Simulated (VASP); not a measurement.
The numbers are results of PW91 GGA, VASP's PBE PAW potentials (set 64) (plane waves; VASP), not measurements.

VASP input:

### POSCAR
```
Li2Se
1
    0.0000000000     3.0327123517     3.0327123517
    3.0327123517     0.0000000000     3.0327123517
    3.0327123517     3.0327123517     0.0000000000
Li Se
2 1
Direct
  0.2500000000   0.2500000000   0.2500000000
  0.7500000000   0.7500000000   0.7500000000
  0.0000000000   1.0000000000   0.0000000000
```

KPOINTS:
```
Automatic
0
G
6 6 6
0 0 0
```

### INCAR
```
# general
SYSTEM  = Li2Se
PREC    = Accurate
ENCUT   = 520   # plane-wave cut-off (eV)
LREAL   = .FALSE.   # projection in real space or not
LASPH   = .TRUE.

# electronic loop
EDIFF   = 1E-7
NELM    = 100   # most electronic steps
ALGO    = Normal   # blocked Davidson
LMAXMIX = 4   # l cut-off of mixed one-centre charges

# smearing
ISMEAR  = 0   # Gaussian
SIGMA   = 0.05

# functional
GGA     = 91   # PW91

# ions
ISIF    = 2   # forces and stress, cell fixed

# output
LWAVE   = .FALSE.
LCHARG  = .FALSE.
```

POTCAR, in this order: Li_sv Se (PBE.64 set). Program: vasp_std.

The resulting files:

### OUTCAR
```
 ion  position               nearest neighbor table
   1  0.250  0.250  0.250-   3 2.63   3 2.63   3 2.63   3 2.63
   2  0.750  0.750  0.750-   3 2.63   3 2.63   3 2.63   3 2.63
   3  0.000  0.000  0.000-   2 2.63   2 2.63   2 2.63   1 2.63   2 2.63   1 2.63   1 2.63   1 2.63
  LATTYP: Found a face centered cubic cell.
 ALAT       =     6.0654247034
 Subroutine PRICEL returns:
 Original cell was already a primitive cell.
 Subroutine GETGRP returns: Found 48 space group operations
The static configuration has the point symmetry O_h .
The dynamic configuration has the point symmetry O_h .
 Subroutine INISYM returns: Found 48 space group operations
 Subroutine IBZKPT returns following result:
 Found     16 irreducible k-points:

 Following reciprocal coordinates:
            Coordinates               Weight
  0.000000  0.000000  0.000000      1.000000
  0.166667  0.000000  0.000000      8.000000
  0.333333  0.000000  0.000000      8.000000
  0.500000  0.000000  0.000000      4.000000
  0.166667  0.166667  0.000000      6.000000
  0.333333  0.166667  0.000000     24.000000
  0.500000  0.166667  0.000000     24.000000
 -0.333333  0.166667  0.000000     24.000000
 -0.166667  0.166667  0.000000     12.000000
  0.333333  0.333333  0.000000      6.000000
  0.500000  0.333333  0.000000     24.000000
 -0.333333  0.333333  0.000000     12.000000
  0.500000  0.500000  0.000000      3.000000
  0.500000  0.333333  0.166667     24.000000
 -0.333333  0.333333  0.166667     24.000000
 -0.333333  0.500000  0.166667     12.000000
   k-points           NKPTS =     16   k-points in BZ     NKDIM =     16   number of bands    NBANDS=     10
   number of dos      NEDOS =    301   number of ions     NIONS =      3
   total plane-waves  NPLWV =  32768
   dimension x,y,z NGX =    32 NGY =   32 NGZ =   32
   dimension x,y,z NGXF=    64 NGYF=   64 NGZF=   64
   ions per type =               2   1
   PREC   = accura    normal or accurate (medium, high low for compatibility)
...
```

**OSZICAR**
```
       N       E                     dE             d eps       ncg     rms          rms(c)
DAV:   1     0.366510210148E+02    0.36651E+02   -0.57261E+03   320   0.117E+03
DAV:   2    -0.483739747872E+01   -0.41488E+02   -0.38858E+02   388   0.185E+02
DAV:   3    -0.111497337407E+02   -0.63123E+01   -0.62960E+01   572   0.539E+01
DAV:   4    -0.114059861174E+02   -0.25625E+00   -0.25613E+00   448   0.126E+01
DAV:   5    -0.114107352445E+02   -0.47491E-02   -0.47489E-02   504   0.155E+00    0.276E+00
DAV:   6    -0.112103373147E+02    0.20040E+00   -0.36894E-01   344   0.263E+00    0.171E+00
DAV:   7    -0.111928342538E+02    0.17503E-01   -0.16440E-01   416   0.195E+00    0.745E-01
DAV:   8    -0.111997057374E+02   -0.68715E-02   -0.22355E-02   420   0.102E+00    0.225E-01
DAV:   9    -0.111996259578E+02    0.79780E-04   -0.14402E-03   420   0.205E-01    0.111E-01
DAV:  10    -0.111999489242E+02   -0.32297E-03   -0.54985E-04   356   0.154E-01    0.468E-02
DAV:  11    -0.111999531136E+02   -0.41894E-05   -0.19560E-05   422   0.392E-02    0.217E-02
DAV:  12    -0.111999593395E+02   -0.62259E-05   -0.16624E-05   368   0.253E-02    0.691E-03
DAV:  13    -0.111999586600E+02    0.67949E-06   -0.13531E-06   428   0.941E-03    0.239E-03
DAV:  14    -0.111999583687E+02    0.29126E-06   -0.80776E-08   300   0.286E-03    0.423E-04
DAV:  15    -0.111999584269E+02   -0.58117E-07   -0.21036E-08   190   0.130E-03
   1 F= -.11199958E+02 E0= -.11199958E+02  d E =-.129256E-11
```

**OUTCAR**
```
------------------------ aborting loop because EDIFF is reached ----------------------------------------
  FORCE on cell =-STRESS in cart. coord.  units (eV):
  Direction    XX          YY          ZZ          XY          YZ          ZX
  --------------------------------------------------------------------------------------
  Total       -0.3043961     -0.3043961     -0.3043961      0.0000000     -0.0000000      0.0000000
  in kB       -8.7423071     -8.7423071     -8.7423071      0.0000000     -0.0000000      0.0000000
  external PRESSURE =      -8.7423071 kB  Pullay stress =       0.0000000 kB
  volume of cell :       55.79
      direct lattice vectors                 reciprocal lattice vectors
     0.000000000  3.032712352  3.032712352    -0.164868917  0.164868917  0.164868917
     3.032712352  0.000000000  3.032712352     0.164868917 -0.164868917  0.164868917
     3.032712352  3.032712352  0.000000000     0.164868917  0.164868917 -0.164868917
 POSITION                                       TOTAL-FORCE (eV/Angst)
 -----------------------------------------------------------------------------------
      1.51636      1.51636      1.51636        -0.000000     -0.000000     -0.000000
      4.54907      4.54907      4.54907         0.000000      0.000000      0.000000
      0.00000      0.00000      0.00000         0.000000      0.000000      0.000000
 -----------------------------------------------------------------------------------
    total drift:                                0.000000     -0.000000      0.000000
  FREE ENERGIE OF THE ION-ELECTRON SYSTEM (eV)
  ---------------------------------------------------
  free  energy   TOTEN  =       -11.1999584269 eV

  energy  without entropy=      -11.1999584268  energy(sigma->0) =      -11.19995843
```
(Selected blocks of OUTCAR.)

The compound is Li2Se in the antifluorite structure. This cell is one point of a volume scan, at 1.03 of the reference volume.
